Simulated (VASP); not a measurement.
Here is the system:

```
SrTiO3
1.0
    3.92151     0.00000     0.00000
    0.00000     3.92151     0.00000
    0.00000     0.00000     3.92151
Sr Ti O
1 1 3
Direct
  0.00000   0.00000   0.00000
  0.50000   0.50000   0.50000
  0.50000   0.00000   0.50000
  0.00000   0.50000   0.50000
  0.50000   0.50000   0.00000
```

These are PBE GGA with D3 dispersion (zero damping), VASP's PBE PAW potentials (set 64) (plane waves; VASP 6.6.1) values and carry that method's errors. Run with 520 eV cut-off, 6×6×6 Γ-centred mesh, tetrahedra with Blöchl corrections, potentials Sr_sv Ti_sv O.

### Question
Tabulate the total density of states (states/eV per cell) against energy (eV; zero at the valence-band maximum or, without a gap, the Fermi level).

### Answer

(E (eV), DOS (states/eV)): (-9.96, 0.00); (-9.72, 0.00); (-9.60, 0.00); (-9.36, 0.00); (-9.24, 0.00); (-9.00, 0.00); (-8.76, 0.00); (-8.64, 0.00); (-8.40, 0.00); (-8.28, 0.00); (-8.04, 0.00); (-7.80, 0.00); (-7.68, 0.00); (-7.44, 0.00); (-7.20, 0.00); (-7.08, 0.00); (-6.84, 0.00); (-6.72, 0.00); (-6.48, 0.00); (-6.24, 0.00); (-6.12, 0.00); (-5.88, 0.00); (-5.76, 0.00); (-5.52, 0.00); (-5.28, 0.00); (-5.16, 0.00); (-4.92, 0.00); (-4.80, 0.00); (-4.56, 0.28); (-4.32, 4.27); (-4.20, 4.62); (-3.96, 4.27); (-3.84, 5.02); (-3.60, 4.51); (-3.36, 4.69); (-3.24, 4.77); (-3.00, 7.61); (-2.88, 9.34); (-2.64, 2.98); (-2.40, 2.49); (-2.28, 2.48); (-2.04, 3.07); (-1.80, 2.80); (-1.68, 1.32); (-1.44, 2.58); (-1.32, 4.19); (-1.08, 7.48); (-0.84, 6.21); (-0.72, 4.51); (-0.48, 2.57); (-0.36, 2.62); (-0.12, 1.09); (0.12, 0.00); (0.24, 0.00); (0.48, 0.00); (0.60, 0.00); (0.84, 0.00); (1.08, 0.00); (1.20, 0.00); (1.44, 0.00); (1.56, 0.00); (1.80, 0.00); (2.04, 0.37); (2.16, 0.65); (2.40, 1.40); (2.52, 1.83); (2.76, 1.73); (3.00, 2.00); (3.12, 2.18); (3.36, 3.70); (3.60, 5.84); (3.72, 5.80); (3.96, 3.45); (4.08, 2.51)
Within 2 eV below the valence-band maximum the largest weight inside VASP's projection spheres is O p.

The compound is SrTiO3 in the cubic perovskite structure, the ideal cubic form; the compound is cubic at room temperature and distorts only at low temperature. It was relaxed first.
